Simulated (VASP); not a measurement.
A convergence study with VASP on TaC (rock salt): one setting is varied, all else stays as given below, so the limit is that of these other settings.

```xyz
2
Lattice="0.0000 2.2300 2.2300 2.2300 0.0000 2.2300 2.2300 2.2300 0.0000" Properties=species:S:1:pos:R:3 pbc="T T T"
Ta     0.0000     0.0000     0.0000
C      2.2300     2.2300     2.2300
```

These are PBEsol GGA, VASP's PBE PAW potentials (set 64) (plane waves; VASP) values and carry that method's errors. The tightest run used: 700 eV cut-off, 20×20×20 Monkhorst-Pack mesh, first-order Methfessel-Paxton smearing of 0.10 eV, potentials Ta_pv C.

```
setting     E (eV/atom)  pressure (GPa)  irreducible k-points
----------  -----------  --------------  --------------------
2×2×2 mesh     -11.5898            0.70                     2
3×3×3 mesh     -11.5225            0.51                     4
4×4×4 mesh     -11.7162           -2.92                    10
5×5×5 mesh     -11.7741           -3.98                    10
6×6×6 mesh     -11.7790           -4.14                    28
7×7×7 mesh     -11.7627           -3.95                    20
8×8×8 mesh     -11.7551           -3.72                    60
9×9×9 mesh     -11.7542           -3.64                    35
```

Task: These are the cheaper rows. Estimate the results at 20×20×20 mesh, and how far the last row shown lies from them.

Result: 
```csv
quantity,tightest run,last row shown is off by
E (eV/atom),-11.7615,0.0073
pressure (GPa),-3.88,0.24
```

VASP warned of too few bands at 3×3×3 mesh.

The compound is TaC in the rock salt structure. The cell was not relaxed at this level. The electron count is odd and the run is not spin-polarised, which forces a metal.
